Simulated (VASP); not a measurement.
# TaMoN (an interface model) in VASP: single point with PBE

Aim: the single point of TaMoN (an interface model) with PBE.

Everything below comes from runs of VASP 6.6.1. Logs are shortened: lines on timing, memory, paths and dates and some standing lists are left out, and cuts for length are marked.

## 1. The structure

The cell holds a interface, 12 atoms: a = 3.123 Å, b = 3.123 Å, c = 26.163 Å, α = 90.00°, β = 90.00°, γ = 90.00°.

The cell was built by a generator and needn't be a form met in nature.

## 2. Single point, PBE

INCAR

```
SYSTEM = TaMoN
  PREC = Accurate
  ENCUT = 520
  EDIFF = 1E-7
  ISMEAR = 1
  SIGMA = 0.1
  LREAL = .FALSE.
  LASPH = .TRUE.
  NELM = 100
  ALGO = Fast
  ISIF = 2
  LWAVE = .FALSE.
  LCHARG = .FALSE.
  LDIPOL = .TRUE.
  IDIPOL = 3
  DIPOL = 0.5 0.5 0.459
  GGA = PE
  NBANDS = 72
```

KPOINTS

```
regular mesh
0
G
  8 8 1
  0 0 0
```

POSCAR

```
TaMoN
1.0
    3.1228099925      0.0000000000      0.0000000000
    0.0000000000      3.1228099925      0.0000000000
    0.0000000000      0.0000000000     26.1625721684
Ta N Mo
4 4 4
Direct
    0.0000000000      0.0000000000      0.2293352489
    0.5000000000      0.5000000000      0.3102419279
    1.0000000000      1.0000000000      0.4066634312
    0.5000000000      0.5000000000      0.4825587742
    0.5000000000      0.5000000000      0.2293352489
    0.0000000000      1.0000000000      0.3170243587
    0.5000000000      0.5000000000      0.3967053222
    0.0000000000      1.0000000000      0.4968737198
    0.5000000000      0.0000000000      0.5726620463
    0.0000000000      0.5000000000      0.6309983696
    0.5000000000      0.0000000000      0.6940784188
    0.0000000000      0.5000000000      0.7471678491
```

Potentials or basis: VASP PAW PBE potentials, release 64 (Ta_pv, N, Mo_sv).

Started as:

```console
cat potpaw_PBE.64/Ta_pv/POTCAR potpaw_PBE.64/N/POTCAR potpaw_PBE.64/Mo_sv/POTCAR > POTCAR
mpirun -np 1 vasp_std > vasp.out
```

OUTCAR:

```text
SYSTEM = TaMoN
   PREC = Accurate
   ENCUT = 520
   EDIFF = 1E-7
   ISMEAR = 1
   LREAL = .FALSE.
   LASPH = .TRUE.
   NELM = 100
   ISIF = 2
   GGA = PE

 ion  position               nearest neighbor table
   1  0.000  0.000  0.229-   5 2.21   5 2.21   5 2.21   5 2.21   6 2.29   2 3.06   2 3.06   2 3.06
                             2 3.06
   2  0.500  0.500  0.310-   5 2.12   6 2.22   6 2.22   6 2.22   6 2.22   7 2.26   1 3.06   1 3.06
                             1 3.06   1 3.06   3 3.35   3 3.35   3 3.35   3 3.35
   3  0.000  0.000  0.407-   7 2.22   7 2.22   7 2.22   7 2.22   6 2.35   8 2.36   4 2.97   4 2.97
                             4 2.97   4 2.97   2 3.35   2 3.35   2 3.35   2 3.35
   4  0.500  0.500  0.483-   8 2.24   8 2.24   8 2.24   8 2.24   7 2.25   9 2.83   9 2.83   3 2.97
                             3 2.97   3 2.97   3 2.97
   5  0.500  0.500  0.229-   2 2.12   1 2.21   1 2.21   1 2.21   1 2.21
   6  0.000  0.000  0.317-   2 2.22   2 2.22   2 2.22   2 2.22   1 2.29   3 2.35
   7  0.500  0.500  0.397-   3 2.22   3 2.22   3 2.22   3 2.22   4 2.25   2 2.26
   8  0.000  0.000  0.497-   4 2.24   4 2.24   4 2.24   4 2.24   3 2.36   9 2.52   9 2.52
   9  0.500  0.000  0.573-   8 2.52   8 2.52  10 2.68  10 2.68  10 2.68  10 2.68   4 2.83   4 2.83
                            11 3.18
  10  0.000  0.500  0.631-   9 2.68   9 2.68   9 2.68   9 2.68  11 2.76  11 2.76  11 2.76  11 2.76
                            12 3.04
  11  0.500  0.000  0.694-  12 2.61  12 2.61  12 2.61  12 2.61  10 2.76  10 2.76  10 2.76  10 2.76
                             9 3.18
  12  0.000  0.500  0.747-  11 2.61  11 2.61  11 2.61  11 2.61  10 3.04

  LATTYP: Found a simple tetragonal cell.
 ALAT       =     3.1228099925
 C/A-ratio  =     8.3778943424

  Lattice vectors:

 A1 = (   3.1228099925,   0.0000000000,   0.0000000000)
 A2 = (   0.0000000000,   3.1228099925,   0.0000000000)
 A3 = (   0.0000000000,   0.0000000000,  26.1625721684)

Analysis of symmetry for initial positions (statically):
=====================================================================
 Subroutine PRICEL returns:
 Original cell was already a primitive cell.

 Routine SETGRP: Setting up the symmetry group for a
 simple tetragonal supercell.

 Subroutine GETGRP returns: Found  4 space group operations
 (whereof  4 operations were pure point group operations)
 out of a pool of 16 trial point group operations.

The static configuration has the point symmetry C_2v.

Analysis of symmetry for dynamics (positions and initial velocities):
=====================================================================
 Subroutine PRICEL returns:
 Original cell was already a primitive cell.

[... 149 lines left out ...]
  Thomas-Fermi vector in A             =   2.405985
   LORBIT       =      0    0 simple, 1 ext, 2 COOP (PROOUT), +10 PAW based schemes
   GGA     = PE    functional components
   LHFCALC =     F    Hartree Fock is set to
   AEXX    =    0.0000 exact exchange contribution
   IVDW    =     0    specifies the selected vdW correction
   LEPSILON=     F    determine dielectric tensor
   LRPA    =     F    only Hartree local field effects (RPA)
 non-spin polarized calculation
 RMM-DIIS sequential band-by-band and
 Methfessel and Paxton  Order N= 1 SIGMA  =   0.10
  energy-cutoff  :      520.00
  volume of cell :      255.14
 maximum number of plane-waves:      6960
   NGX = 11   NGY = 11   NGZ = 97

 dipolmoment           0.000000      0.000000     -0.003189 electrons x Angstroem

 number of electron     119.9999996 magnetization

 dipolmoment           0.000000      0.000000      0.012839 electrons x Angstroem

 Free energy of the ion-electron system (eV)
  ---------------------------------------------------
  ext. energy  EPLUGINS =         0.00000000
  ---------------------------------------------------
  free energy    TOTEN  =      -127.11155070 eV

  energy without entropy =     -127.11155031  energy(sigma->0) =     -127.11155057

 E-fermi :   4.6269     XC(G=0):  -8.7161

 val. band max:        4.6244726199   @ k =   0.1250   0.0000   0.0000
 cond. band min:       4.6303197346   @ k =   0.2500   0.0000   0.0000
 fundamental gap:      0.0058471147
 Fermi energy:         4.6269358710

 k-point     1 :       0.0000    0.0000    0.0000
  band No.  band energies     occupation
      1     -56.3047      2.00000
      2     -56.1414      2.00000
      3     -55.9015      2.00000
      4     -55.7686      2.00000
      5     -31.5880      2.00000
      6     -31.3885      2.00000
[... 1789 lines left out ...]
     71       7.5756      0.00000
     72       8.2532      0.00000

 [... further k-points ...]

------------------------ aborting loop because EDIFF is reached ----------------------------------------

 vacuum level on the upper side and lower side of the slab       (xc-potential included)        -0.452        -0.527

  FORCE on cell =-STRESS in cart. coord.  units (eV):
  Direction    XX          YY          ZZ          XY          YZ          ZX
  --------------------------------------------------------------------------------------
  -------------------------------------------------------------------------------------
  Total      -10.0718258     -8.6244402      0.4970411      0.0000000      0.0000000      0.0000000
  in kB      -63.2480630    -54.1589130      3.1212701      0.0000000      0.0000000      0.0000000
  external PRESSURE =     -38.0952353 kB  Pullay stress =       0.0000000 kB

 VOLUME and BASIS-vectors are now :
 -----------------------------------------------------------------------------
  energy-cutoff  :      520.00
  volume of cell :      255.14
      direct lattice vectors                 reciprocal lattice vectors
     3.122809993  0.000000000  0.000000000     0.320224414  0.000000000  0.000000000
     0.000000000  3.122809993  0.000000000     0.000000000  0.320224414  0.000000000
     0.000000000  0.000000000 26.162572168     0.000000000  0.000000000  0.038222541

 POSITION                                       TOTAL-FORCE (eV/Angst)
 -----------------------------------------------------------------------------------
      0.00000      0.00000      6.00000         0.000000      0.000000      2.101877
      1.56140      1.56140      8.11673         0.000000      0.000000     -0.024621
      0.00000      0.00000     10.63936         0.000000      0.000000     -0.028552
      1.56140      1.56140     12.62498         0.000000      0.000000     -0.040497
      1.56140      1.56140      6.00000         0.000000      0.000000     -2.161358
      0.00000      0.00000      8.29417         0.000000      0.000000      0.046487
      1.56140      1.56140     10.37883         0.000000      0.000000      0.003378
      0.00000      0.00000     12.99949         0.000000      0.000000      0.073886
      1.56140      0.00000     14.98231         0.000000      0.000000      0.031653
      0.00000      1.56140     16.50854         0.000000      0.000000     -0.058267
      1.56140      0.00000     18.15888         0.000000      0.000000      0.013384
      0.00000      1.56140     19.54783         0.000000      0.000000      0.042630
 -----------------------------------------------------------------------------------
    total drift:                                0.000000      0.000000     -0.000127

  FREE ENERGIE OF THE ION-ELECTRON SYSTEM (eV)
  ---------------------------------------------------
  free  energy   TOTEN  =      -127.1115507011 eV

  energy  without entropy=     -127.1115503072  energy(sigma->0) =     -127.11155057

 vacuum level on the upper side and lower side of the slab         7.896         7.818
```

OSZICAR:

```text
N       E                     dE             d eps       ncg     rms          rms(c)
DAV:   1     0.139725925290E+04    0.13973E+04   -0.71304E+04  3896   0.163E+03
DAV:   2    -0.549152994096E+02   -0.14522E+04   -0.14191E+04  4056   0.502E+02
DAV:   3    -0.140463179852E+03   -0.85548E+02   -0.83795E+02  4688   0.115E+02
[... 32 lines left out ...]
RMM:  36    -0.127111549524E+03   -0.21169E-05   -0.29760E-06  3427   0.197E-03    0.174E-03
RMM:  37    -0.127111550338E+03   -0.81434E-06   -0.18867E-06  3065   0.122E-03    0.116E-03
RMM:  38    -0.127111550553E+03   -0.21448E-06   -0.84409E-07  2950   0.120E-03    0.108E-03
RMM:  39    -0.127111550657E+03   -0.10431E-06   -0.58671E-07  2433   0.646E-04    0.360E-04
RMM:  40    -0.127111550701E+03   -0.43827E-07   -0.21742E-07  2301   0.492E-04
   1 F= -.12711155E+03 E0= -.12711155E+03  d E =-.393905E-06
```

stdout:

```text
POSCAR found type information on POSCAR TaN Mo
 POSCAR found :  3 types and      12 ions
 scaLAPACK will be used
 LDA part: xc-table for (Slater+PW92), standard interpolation
 POSCAR, INCAR and KPOINTS ok, starting setup
 FFT: planning ... GRIDC
 FFT: planning ... GRID_SOFT
 FFT: planning ... GRID
 WAVECAR not read
 entering main loop
```

It took 16 min on 1 thread of AMD EPYC 9R14 (Zen 4), shared host; peak memory 0.53 GiB.

What came out:

| Property | Result |
| --- | --- |
| Free energy | -127.1116 eV |
| Largest force | 2.161 eV/Å |
| Band gap on the k mesh | none (metal or under the smearing width) |

Forces in eV/Å, atoms in the order of the input:
```
Ta   0.000  0.000  2.102
Ta   0.000  0.000 -0.025
Ta   0.000  0.000 -0.029
Ta   0.000  0.000 -0.040
N    0.000  0.000 -2.161
N    0.000  0.000  0.046
N    0.000  0.000  0.003
N    0.000  0.000  0.074
Mo   0.000  0.000  0.032
Mo   0.000  0.000 -0.058
Mo   0.000  0.000  0.013
Mo   0.000  0.000  0.043
```
